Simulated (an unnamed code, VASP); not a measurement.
# Li2HgF4: VASP beside the unnamed code, part 2 of 3

Wanted: the spread between two codes on one cell, functional and k mesh. The cell is generated by rule, not measured, and may not be a known phase. The cell is taken from a series of runs on this material, whose earlier steps may have relaxed, scaled, displaced or heated it; both programs get it as it stands.

VASP 6.6.1 and the unnamed code.

So far: The starting structure; VASP: relaxation of cell and atoms, PBEsol, pair 1.

## Step 3: unnamed code: relaxation of cell and atoms, PBEsol, pair 1

Level of this step: the unnamed code beside VASP: Kohn-Sham DFT, plane waves, PBEsol (unnamed code).

The unnamed code runs on its default PAW (the set named soft_2) files.

The same cell, functional and mesh now go to the unnamed code, which takes its cutoff from its data sets.

Input file input.yaml:

```yaml
crystal:
  lattice:
    - [4.1479054306, -2.8734330654, 0.0]
    - [4.1479054306, 2.8734330654, 0.0]
    - [-3.9637642133, 0.0, 4.6889981211]
  atoms:
    - { symbol: Li, position: [0.1850168525, 0.1850168525, 0.7651530761] }
    - { symbol: Li, position: [0.8149831475, 0.8149831475, 0.2348469239] }
    - { symbol: Hg, position: [0.0, 0.0, 0.0] }
    - { symbol: F, position: [0.1207327455, 0.1207327455, 0.418622914] }
    - { symbol: F, position: [0.8792672545, 0.8792672545, 0.581377086] }
    - { symbol: F, position: [0.5, 0.0, 0.0] }
    - { symbol: F, position: [0.0, 0.5, 0.0] }
kpoints:
  mp_grid: { grid: [6, 6, 4] }
hamiltonian:
  xc: pbesol
scf:
  occupations: { method: fixed }
output:
  forces: true
  stress: true
  eigenvalues: true
relax:
  adjacent_minimum: "off"
  f_tol: 0.001
  max_steps: 60
  cell: { stress_tol: 0.01 }
```

The run is started by

```bash
> dft run input.yaml --threads 8 --pin off --max-ram 14336MiB --backend cpu --events-out ev --progress --plain --runs-dir out
```

Numbers of over 12 decimals in the logs are rounded to 6 here.

Output:

```text
Engine: dft, aarch64-unknown-linux-gnu
Pseudopotentials: kind: paw
Pseudopotential: Li, paw, valence charge 3, recommended cutoff 420 eV (normal), Li.paw
Pseudopotential: Hg, paw, valence charge 20, recommended cutoff 420 eV (normal), Hg.paw
Pseudopotential: F, paw, valence charge 7, recommended cutoff 420 eV (normal), F.paw
Functional definition: PBEsol
  exchange = pbesol_x
  correlation = pbesol_c
Crystal: 7 atoms, lattice volume = 111.774 Å³
Basis set: ecut = 420 eV, 2191 PW (Γ), exchange–correlation on 72×72×90 points (8 copies of the dense FFT grid, shifted against one another)
Bands: 34, of which v1, the nominal top of the filled ones, is band 27 counted from 1 (26 counted from 0)
Symmetry: 4 space group operations
Space group: C2/m (ITA 12), of the structure as read, at distance tolerance 4.8e-5 Å
k-points: 47 of 144
Non-local potential: Li, projectors of the file, l = 0: 3, l = 1: 2, l = 2: 1
Non-local potential: Hg, projectors of the file, l = 0: 3, l = 1: 2, l = 2: 2, l = 3: 1
Non-local potential: F, projectors of the file, l = 0: 2, l = 1: 2, l = 2: 1
PAW form: soft (Blöchl's): semilocal exchange-correlation on the pseudo side does not see the compensation charge
PAW frozen core: Hg, regenerated for the run's functional, and the local potential with it (the file was generated under x = pbe(κ = 0.804, μ = 0.219515), c = pbe(β = 0.066725))
PAW frozen core: F, regenerated for the run's functional, and the local potential with it (the file was generated under x = pbe(κ = 0.804, μ = 0.219515), c = pbe(β = 0.066725))
PAW one-centre angular grid: Li, 110 points (default); XC on 64 Gauss nodes
PAW one-centre angular grid: Hg, 590 points (default); XC on 64 Gauss nodes
PAW one-centre angular grid: F, 110 points (default); XC on 64 Gauss nodes
Initial density: superposition of atomic densities (neutral atoms: chi_scale 0, normalization atom), corrected by the library's trained network
Initial wavefunctions: pseudopotential atomic-orbital guess
Functional: x = pbesol(κ = 0.804, μ = 0.123457), c = pbesol(β = 0.046)
SCF iter   1: F=—  HF=-17279.585619 eV  |F-HF|=—  |Δ(HF+E_count)|=         —  Δρ=1.11e-2  dr2=8.45e-2  ethr=1.77e-3  ⟨swp⟩=4.5  Hψ=5627  notcnv=0  defer=223
preconditioner: auto → Resta (q_TF=auto, 2.417 Å⁻¹)  ε∞=3.3  [insulator: Δε(μ)=2.485 eV  Ē_g=15.089 eV  n_scr=22 (ndim 8)  ℏωp=22.8 eV  f_vac=0.324  ε∞_Penn≈3.3]
SCF iter   2: F=—  HF=-17279.562449 eV  |F-HF|=—  |Δ(HF+E_count)|=   2.32e-2  Δρ=2.33e-3  dr2=2.83e-3  ethr=1.56e-4  ⟨swp⟩=2.3  Hψ=2964  notcnv=0  defer=234
SCF iter   3: F=—  HF=-17279.561781 eV  |F-HF|=—  |Δ(HF+E_count)|=   6.67e-4  Δρ=6.68e-4  dr2=3.71e-4  ethr=5.24e-6  ⟨swp⟩=2.0  Hψ=2506  notcnv=0  defer=234
SCF iter   4: F=—  HF=-17279.561851 eV  |F-HF|=—  |Δ(HF+E_count)|=   6.97e-5  Δρ=2.20e-4  dr2=4.35e-5  ethr=6.88e-7  ⟨swp⟩=2.0  Hψ=2672  notcnv=0  defer=235
SCF iter   5: F=—  HF=-17279.561888 eV  |F-HF|=—  |Δ(HF+E_count)|=   3.72e-5  Δρ=1.33e-4  dr2=1.46e-5  ethr=8.06e-8  ⟨swp⟩=2.4  Hψ=2477  notcnv=0  defer=209
SCF iter   6: F=—  HF=-17279.561891 eV  |F-HF|=—  |Δ(HF+E_count)|=   2.90e-6  Δρ=2.97e-5  dr2=1.20e-6  ethr=2.71e-8  ⟨swp⟩=2.0  Hψ=2243  notcnv=0  defer=217
SCF iter   7: F=—  HF=-17279.561893 eV  |F-HF|=—  |Δ(HF+E_count)|=   2.05e-6  Δρ=7.45e-6  dr2=1.24e-7  ethr=2.22e-9  ⟨swp⟩=2.0  Hψ=2036  notcnv=0  defer=223
SCF iter   8: F=-17279.561894 eV  HF=-17279.561894 eV  |F-HF|=1.08e-8  |Δ(HF+E_count)|=   3.19e-7  Δρ=1.69e-6  dr2=6.41e-9  ethr=1.85e-10  ⟨swp⟩=10.1  Hψ=7510  notcnv=0
SCF 1 converged in 8 iterations: F = -17279.561894 eV  dr2 = 6.41e-9
  greatest PAW one-centre occupation: 1.000 electrons in one spin orbital (limit 2), on the Hg atom at site 2 (counted from 0), in its partial waves of l = 1
relax step   1: F+E_penalty+E_count = -17279.56189362 eV  Δ(F+E_penalty+E_count) = +0.000e0 eV  max|allowed force component| = 2.954e-4 eV/Å  Δτ_max = 0.0000 Å  P = +0.002 GPa  Ω = 111.774 Å³  (8 SCF iters, dr2 threshold 1.00e-7 eV, accepted)
[...]
relax step   2: F+E_penalty+E_count = -17279.56184935 eV  Δ(F+E_penalty+E_count) = +4.426e-5 eV  max|allowed force component| = 5.671e-4 eV/Å  Δτ_max = 0.0003 Å  P = -0.001 GPa  Ω = 111.789 Å³  energy of the carried Pulay correction = -4.629e-5 eV  (6 SCF iters, dr2 threshold 3.92e-10 eV, accepted)
[...]
relax step   3: F+E_penalty+E_count = -17279.56180675 eV  Δ(F+E_penalty+E_count) = +4.261e-5 eV  max|allowed force component| = 2.651e-4 eV/Å  Δτ_max = 0.0006 Å  P = +0.001 GPa  Ω = 111.804 Å³  energy of the carried Pulay correction = -9.035e-5 eV  (8 SCF iters, accepted)
[...]
relax step   4: F+E_penalty+E_count = -17279.56187255 eV  Δ(F+E_penalty+E_count) = -6.580e-5 eV  max|allowed force component| = 2.680e-4 eV/Å  Δτ_max = 0.0000 Å  P = +0.002 GPa  Ω = 111.804 Å³  stress off target by 6.24e-3 GPa  SCF on the basis re-selected at this cell (its energy is not comparable with the rows above)  (5 SCF iters)
basis re-selected at this cell: Δ(F+E_penalty+E_count) = -6.580e-5 eV, ΔP = +0.002 GPa vs the last step (what re-selecting the basis moved, of the pressure what is left beyond the Pulay correction that the steps carried, after the strain that the cell walked since its last selection, with what the two solves' SCF thresholds leave and, on support functions, any second-order correction that the steps lacked; it is no m [...]
SCF converged after 5 iterations
Free energy (F): -17279.561873 eV
Harris-Foulkes:  -17279.561873 eV  (|F-HF|=1.09e-11)
Internal energy: -17279.561873 eV  (E = F + TS)
E sigma→0 (E₀):  -17279.561873 eV
Fermi energy:    0.870918 eV
--- Per-component energies (eV) ---
  E_band       = -964.424262
  E_kinetic    = 1469.934910
  E_local      = -7204.051889  (includes V_loc(G=0)·N_el)
  E_nonlocal   = 309.643801
  E_hartree    = 2940.428141
  E_xc         = -552.479567
  E_vxc        = -691.792872  (∫ρ·V_xc dr)
  E_paw        = -10614.607231  (= ΣΔE_a)
  E_vpaw       = -729.023514  (= ΣTr[D̂ρ^β])
  E_aug_tail   = 0.009010  (compensation charges beyond the density's cutoff)
  E_ewald      = -3628.937469
  E_core_change = 0.498422  (= ΣΔE_core)
  E_smearing   = -0.000000  (= −TS)
  E_closure    = -0.000000  (closes the sum)
  Σ components = -17279.561873   (vs F -17279.561873, Δ=0.00e0)
--- Forces (eV/Å), atoms counted from 1 ---
  atom   1  Li    -0.00019350    -0.00000000     0.00021187
  atom   2  Li     0.00019350     0.00000000    -0.00021187
  atom   3  Hg     0.00000000     0.00000000     0.00000000
  atom   4  F      0.00017102     0.00000000    -0.00026795
  atom   5  F     -0.00017102    -0.00000000     0.00026795
  atom   6  F      0.00000000     0.00000000     0.00000000
  atom   7  F     -0.00000000     0.00000000     0.00000000
  max |Σ_I F_I| component: 5.42e-20 eV/Å
--- Stress (GPa, compression-positive) ---
        0.002468       0.000000       0.002470
        0.000000      -0.000076       0.000000
        0.002498       0.000000       0.004607
  P = ⅓ Tr σ = 0.0023 GPa (0.023 kbar)
--- Band table (eV; the first three rows and the last of 47) ---
  k-point 0: bands = [... 23 lower, -0.6042, -0.4635, -0.3954, 0.0323, 3.4356, 9.3357, 9.9003, 10.8728, ... 3 higher]
  k-point 1: bands = [... 23 lower, -0.6424, -0.4629, -0.4544, 0.0258, 3.8096, 8.6730, 9.8508, 9.9334, ... 3 higher]
  k-point 2: bands = [... 23 lower, -0.5870, -0.5389, -0.4667, 0.0181, 4.2168, 8.0748, 9.4585, 9.9690, ... 3 higher]
  k-point 46: bands = [... 23 lower, -0.3864, 0.0193, 0.4941, 0.8399, 5.1591, 8.3210, 8.3985, 10.4487, ... 3 higher]
--- Relaxed structure (3 steps of the walk, 3 accepted, 1 SCFs on fresh bases) ---
  F+E_penalty+E_count = -17279.56187255 eV   max|allowed force component| = 2.680e-4 eV/Å   (the final SCF, on the basis selected at the relaxed cell)
  cell:  # Å, volume = 111.8042 Å³
    - [4.148925, -2.872547, 0.00142087]
    - [4.148925, 2.872547, 0.00142087]
    - [-3.963132, 0, 4.689211]
  atoms:
    - { symbol: Li, position: [0.184983, 0.184983, 0.765085] }
    - { symbol: Li, position: [0.815017, 0.815017, 0.234915] }
    - { symbol: Hg, position: [0, 0, 0] }
    - { symbol: F, position: [0.120597, 0.120597, 0.418500] }
    - { symbol: F, position: [0.879403, 0.879403, 0.581500] }
    - { symbol: F, position: [0.500000, 2.4895992385698396e-17, 0] }
    - { symbol: F, position: [2.4923097440010533e-17, 0.500000, 0.0] }
```

Elapsed: 6.2 s, on 8 threads of Arm Neoverse V1, shared host; peak memory 0.61 GiB.

Reading the cycles: dr2 is the Hartree energy of the density residual (eV), the measure of convergence; HF is the Harris–Foulkes estimate of the energy, which meets the free energy F at convergence.

## Step 4: Differences

Known differences besides the potentials themselves: fixed occupations in the unnamed code, narrow Gaussian smearing in VASP; the data sets hold 54 valence electrons in the unnamed code (on its default PAW (the set named soft_2) files) and 46 in VASP; the cutoff is 420 eV in the unnamed code and 750 eV in VASP; the unnamed code makes its cores anew for this functional, VASP keeps those of its PBE data sets; the unnamed code adds a Pulay correction to the stress that steers its cell, VASP none. Total energies have different zeros and are not compared.

The two programs side by side:

```csv
quantity,unnamed code,VASP,difference
volume (Å³),111.80,110.88,+0.84 %
"edge a after relaxation, in the typed setting (Å)",5.046,5.008,+0.77 %
"edge c after relaxation, in the typed setting (Å)",6.140,6.174,-0.56 %
```

## Step 5: unnamed code: relaxation of cell and atoms, PBEsol, pair 2

The relaxed volume is the usual yardstick between codes: in a stiff, nearly cubic crystal its relative difference is about their pressure difference at one cell divided by the bulk modulus. Its start cell is another than that of the pair before, and may be another structure of the material.

The cell is taken from a series of runs on this material, whose earlier steps may have relaxed, scaled, displaced or heated it; both programs get it as it stands.

input.yaml, the sections that differ from step 3:

```yaml
crystal:
  lattice:
    - [0.0, 4.6640943068, 3.0357227825]
    - [3.3518593062, 0.0, 3.0357227825]
    - [3.3518593062, 4.6640943068, 0.0]
  atoms:
    - { symbol: Li, position: [0.1917702852, 0.4970896416, 0.5029103584] }
    - { symbol: Li, position: [0.4970896416, 0.1917702852, 0.8082297148] }
    - { symbol: Hg, position: [0.8822564916, 0.8822564916, 0.1177435084] }
    - { symbol: F, position: [0.2878605277, 0.8447483783, 0.1552516217] }
    - { symbol: F, position: [0.8447483783, 0.2878605277, 0.7121394723] }
    - { symbol: F, position: [0.1574836968, 0.5401581514, 0.8425163032] }
    - { symbol: F, position: [0.5401581514, 0.1574836968, 0.4598418486] }
kpoints:
  mp_grid: { grid: [6, 6, 6] }
# hamiltonian, scf, output, relax: as in step 3
```

Output:

```text
[...]
Crystal: 7 atoms, lattice volume = 94.917 Å³
Basis set: ecut = 420 eV, 1875 PW (Γ), exchange–correlation on 80×64×80 points (8 copies of the dense FFT grid, shifted against one another)
Bands: 34, of which v1, the nominal top of the filled ones, is band 27 counted from 1 (26 counted from 0)
Symmetry: 4 space group operations
[...]
k-points: 46 of 216 (time reversal used)
[...]
- [3.352608, 0.0, 3.035594]
    - [3.352608, 4.662769, 0.0]
  atoms:
    - { symbol: Li, position: [0.191758, 0.497086, 0.502914] }
    - { symbol: Li, position: [0.497086, 0.191758, 0.808242] }
    - { symbol: Hg, position: [0.882181, 0.882181, 0.117819] }
    - { symbol: F, position: [0.287896, 0.844757, 0.155243] }
    - { symbol: F, position: [0.844757, 0.287896, 0.712104] }
    - { symbol: F, position: [0.157463, 0.540226, 0.842537] }
    - { symbol: F, position: [0.540226, 0.157463, 0.459774] }
[key lines of the parts left out:]
SCF converged after 6 iterations
Free energy (F): -17280.031678 eV
Fermi energy:    2.228130 eV
P = ⅓ Tr σ = 0.0006 GPa (0.006 kbar)
```

Elapsed: 13 s, on 8 threads of Arm Neoverse V1, shared host; peak memory 0.55 GiB.

## Step 6: VASP: relaxation of cell and atoms, PBEsol, pair 2

The same cell, functional and mesh now go to VASP, with its own data sets.

Input file INCAR:

```
SYSTEM = Li2HgF4
PREC = Accurate
ENCUT = 750
EDIFF = 1E-07
NELM = 120
ISMEAR = 0
SIGMA = 0.01
LREAL = .FALSE.
ALGO = Normal
GGA = PS
NBANDS = 30
LORBIT = 11
LWAVE = .FALSE.
LCHARG = .FALSE.
ISIF = 3
IBRION = 2
NSW = 80
EDIFFG = -0.005
LASPH = .TRUE.
GGA_COMPAT = .FALSE.
NELMIN = 4
EFERMI = MIDGAP
KPAR = 2
```

Input file POSCAR:

```
Li2HgF4
1.0
    0.0000000000      4.6640940000      3.0357230000
    3.3518590000      0.0000000000      3.0357230000
    3.3518590000      4.6640940000      0.0000000000
Li Hg F
2 1 4
Direct
    0.1917702633      0.4970896887      0.5029103113
    0.4970896887      0.1917702633      0.8082297367
    0.8822563851      0.8822563851      0.1177436149
    0.2878605199      0.8447484171      0.1552515829
    0.8447484171      0.2878605199      0.7121394801
    0.1574836026      0.5401581124      0.8425163974
    0.5401581124      0.1574836026      0.4598418876
```

Input file KPOINTS:

```
Automatic mesh
0
Gamma
6 6 6
0 0 0
```

Potentials, in the order of the species: Li_sv, Hg and F (PBE family, release 64).

The run is started by

```bash
> mpirun -np 2 vasp_std
```

Output:

```text
[banner, memory and clock lines left out]
running    2 mpi-ranks, on    1 nodes
[...]
[... a notice as in an earlier step ...]

 LDA part: xc-table for (Slater+PW92), standard interpolation
 POSCAR, INCAR and KPOINTS ok, starting setup
[...]
entering main loop
       N       E                     dE             d eps       ncg     rms          rms(c)
DAV:   1     0.478604020999E+03    0.47860E+03   -0.29095E+04  2760   0.204E+03
DAV:   2     0.823972189797E+01   -0.47036E+03   -0.44710E+03  3036   0.463E+02
DAV:   3    -0.277824091589E+02   -0.36022E+02   -0.35761E+02  3204   0.128E+02
DAV:   4    -0.323321908804E+02   -0.45498E+01   -0.45398E+01  5270   0.231E+01
[...]
DAV:  14    -0.277332957638E+02   -0.56228E-05   -0.15629E-05  3290   0.292E-02    0.180E-02
DAV:  15    -0.277332958054E+02   -0.41560E-07   -0.50550E-06  3514   0.254E-02    0.907E-03
DAV:  16    -0.277332958505E+02   -0.45078E-07   -0.92830E-07  3164   0.109E-02
   1 F= -.27733296E+02 E0= -.27733296E+02  d E =-.277333E+02
[... from here on, the cycles between the ionic steps are left out ...]
   2 F= -.27736178E+02 E0= -.27736178E+02  d E =-.288244E-02
   3 F= -.27736193E+02 E0= -.27736193E+02  d E =-.289741E-02
   4 F= -.27736450E+02 E0= -.27736450E+02  d E =-.256472E-03
   5 F= -.27736606E+02 E0= -.27736606E+02  d E =-.413159E-03
   6 F= -.27736717E+02 E0= -.27736717E+02  d E =-.110428E-03
   7 F= -.27736836E+02 E0= -.27736836E+02  d E =-.229214E-03
   8 F= -.27736843E+02 E0= -.27736843E+02  d E =-.236706E-03
   9 F= -.27736931E+02 E0= -.27736931E+02  d E =-.881903E-04
  10 F= -.27736966E+02 E0= -.27736966E+02  d E =-.122393E-03
  11 F= -.27737027E+02 E0= -.27737027E+02  d E =-.619085E-04
  12 F= -.27737123E+02 E0= -.27737123E+02  d E =-.157365E-03
  13 F= -.27737193E+02 E0= -.27737193E+02  d E =-.705807E-04
  14 F= -.27737333E+02 E0= -.27737333E+02  d E =-.209672E-03
[...]
reached required accuracy - stopping structural energy minimisation
```

Parts of OUTCAR (step 6):

```text
  Total       -0.0149555      0.0005324      0.0153274      0.0000000      0.0000000      0.0000000
  in kB       -0.2516818      0.0089588      0.2579403      0.0000000      0.0000000      0.0000000
  external PRESSURE =       0.0050724 kB  Pullay stress =       0.0000000 kB

 POSITION                                       TOTAL-FORCE (eV/Angst)
 -----------------------------------------------------------------------------------
      3.36800      3.24885      2.09177        -0.000000      0.002416     -0.001278
      3.36800      6.07871      2.09177        -0.000000     -0.002416     -0.001278
      3.36800      4.66378      5.37856        -0.000000      0.000000      0.003298
      3.36800      2.07164      3.43557        -0.000000     -0.000584      0.003265
      3.36800      7.25592      3.43557        -0.000000      0.000584      0.003265
      4.64827      4.66378      2.09136        -0.002124      0.000000     -0.003636
      2.08773      4.66378      2.09136         0.002124      0.000000     -0.003636
 -----------------------------------------------------------------------------------
    total drift:                                0.000022     -0.000032     -0.000337

  FREE ENERGIE OF THE ION-ELECTRON SYSTEM (eV)
  ---------------------------------------------------
  free  energy   TOTEN  =       -27.7373325520 eV

  energy  without entropy=      -27.7373325520  energy(sigma->0) =      -27.73733255

[... 1 part as in an earlier step ...]

[... 3 further parts left out ...]
[key lines of the parts left out:]
E-fermi :  -0.9819
```

## Step 7: Differences

What differs besides the data sets and the points named for the pairs above, as far as they apply: the data sets hold 54 valence electrons in the unnamed code (on its default PAW (the set named soft_2) files) and 46 in VASP. Total energies have different zeros and are not compared.

The two programs side by side:

```csv
quantity,unnamed code,VASP,difference
volume (Å³),94.91,95.20,-0.31 %
"edge a after relaxation, in the typed setting (Å)",5.564,5.562,+0.03 %
"edge b after relaxation, in the typed setting (Å)",4.523,4.531,-0.18 %
"edge c after relaxation, in the typed setting (Å)",5.743,5.753,-0.17 %
```

[end of part 2 of 3]

[Lines on the potential files, build, host, timing and source positions are cut from VASP's logs without a mark.]

[Logs are printed without paths, hosts, clocks, repeated set-up lines and the standing remarks that a program may print on its own settings, such as how far it seeks lower states.]

[Hosts, paths, dates, database ids (printed as entryN), source tags and the programs' standing remarks are cut or masked in the printed files.]

[VASP runs that did not converge can be left out without a line of their own.]
